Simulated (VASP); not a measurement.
Method: PBEsol GGA, VASP's PBE PAW potentials (set 64) (plane waves; VASP).

VASP input:

INCAR:
```
SYSTEM=Sb
PREC=Accurate; ENCUT=400; LREAL=.False.
LASPH=.True.; ICHARG=11
EDIFF=1E-7; NELM=100; ALGO=Normal
LMAXMIX=4
ISMEAR=0; SIGMA=0.05
GGA=PS
LWAVE=.False.; LCHARG=.False.; LORBIT=11
```

### KPOINTS
```
k-points along high-symmetry lines
10
Line-mode
Reciprocal
  0.000000   0.000000   0.000000 ! GAMMA
  0.500000   0.000000   0.000000 ! M

  0.500000   0.000000   0.000000 ! M
  0.333333   0.333333   0.000000 ! K

  0.333333   0.333333   0.000000 ! K
  0.000000   0.000000   0.000000 ! GAMMA

  0.000000   0.000000   0.000000 ! GAMMA
  0.000000   0.000000   0.500000 ! A

  0.000000   0.000000   0.500000 ! A
  0.500000   0.000000   0.500000 ! L

  0.500000   0.000000   0.500000 ! L
  0.333333   0.333333   0.500000 ! H

  0.333333   0.333333   0.500000 ! H
  0.000000   0.000000   0.500000 ! A

  0.500000   0.000000   0.500000 ! L
  0.500000   0.000000   0.000000 ! M

  0.333333   0.333333   0.500000 ! H
  0.333333   0.333333   0.000000 ! K
```

POSCAR:
```
Sb
1
    3.3101533067     0.0000000000     0.0000000000
   -1.6550766534     2.8666772518     0.0000000000
   -0.0000000000    -0.0000000000     5.4842653353
Sb
2
Direct
  0.3333330000   0.6666670000   0.2500000000
  0.6666670000   0.3333330000   0.7500000000
```

POTCAR, in this order: Sb (PBE.64 set). Program: vasp_std. Read from the step before: CHGCAR.

Output of the run:

OSZICAR:
```
       N       E                     dE             d eps       ncg     rms          rms(c)
DAV:   1     0.295390203706E+02    0.29539E+02   -0.32279E+03  1620   0.714E+02
DAV:   2    -0.870937107669E+01   -0.38248E+02   -0.37120E+02  2359   0.114E+02
DAV:   3    -0.100179184412E+02   -0.13085E+01   -0.12848E+01  2010   0.253E+01
DAV:   4    -0.100280222405E+02   -0.10104E-01   -0.10099E-01  1837   0.250E+00
DAV:   5    -0.100281072496E+02   -0.85009E-04   -0.85008E-04  1843   0.244E-01
DAV:   6    -0.100281084373E+02   -0.11877E-05   -0.11870E-05  1924   0.257E-02
DAV:   7    -0.100281084558E+02   -0.18486E-07   -0.19906E-07  1886   0.287E-03
   1 F= -.10028108E+02 E0= -.10027668E+02  d E =-.881015E-03
```

OUTCAR:
```
 val. band max:        8.7990677218   @ k =   0.2963   0.2963   0.0000

 cond. band min:       8.9352463519   @ k =   0.1111   0.1111   0.0000



 k-point     1 :       0.0000    0.0000    0.0000
  band No.  band energies     occupation
      1      -4.3801      2.00000
      2      -0.5680      2.00000
      3       2.7543      2.00000
      4      12.7361      0.00000
      5      12.7361      0.00000
      6      14.2589      0.00000
      7      14.3708      0.00000
      8      14.3708      0.00000
      9      16.8880      0.00000

 k-point     2 :       0.0556    0.0000    0.0000
  band No.  band energies     occupation
      1      -4.3233      2.00000
      2      -0.5169      2.00000
      3       2.8135      2.00000
      4      12.0881      0.00000
      5      12.4896      0.00000
      6      14.0516      0.00000
      7      14.2200      0.00000
      8      14.4421      0.00000
      9      17.2044      0.00000

 k-point     3 :       0.1111    0.0000    0.0000
  band No.  band energies     occupation
      1      -4.1531      2.00000
      2      -0.3648      2.00000
      3       2.9905      2.00000
      4      10.7368      0.00000
      5      11.9536      0.00000
      6      13.2076      0.00000
      7      14.0642      0.00000
      8      14.4449      0.00000
      9      16.5952      0.00000

 k-point     4 :       0.1667    0.0000    0.0000
  band No.  band energies     occupation
      1      -3.8703      2.00000
      2      -0.1158      2.00000
      3       3.2834      2.00000
      4       9.2176      0.00000
      5      11.3519      0.00000
      6      12.0766      0.00000
      7      13.6838      0.00000
      8      14.2273      0.00000
      9      15.6788      0.00000

 k-point     5 :       0.2222    0.0000    0.0000
  band No.  band energies     occupation
      1      -3.4766      2.00000
      2       0.2200      2.00000
      3       3.6886      2.00000
      4       7.7140      2.00000
...
```

This structure is a metal: the number of filled bands changes along the path (three at Γ, four at k-point 5). The "val. band max" and "cond. band min" lines only give the sampled levels nearest this run's Fermi level, not the edges of a gap. That Fermi level and the occupations come from filling the k-points of the path alone, so the crystal's Fermi level has to be taken from a run on a regular mesh.

The density is held fixed in this step, so its total energy and stress have no physical meaning. Unless said otherwise, spin-orbit coupling is left out, though it shifts the bands of the heavy elements here.

The structure comes from a measured Sb entry (P6_3/mmc) of the Crystallography Open Database, whose conditions weren't checked. It was relaxed first. It isn't antimony's ordinary phase, which is rhombohedral (R-3m) and a semimetal.
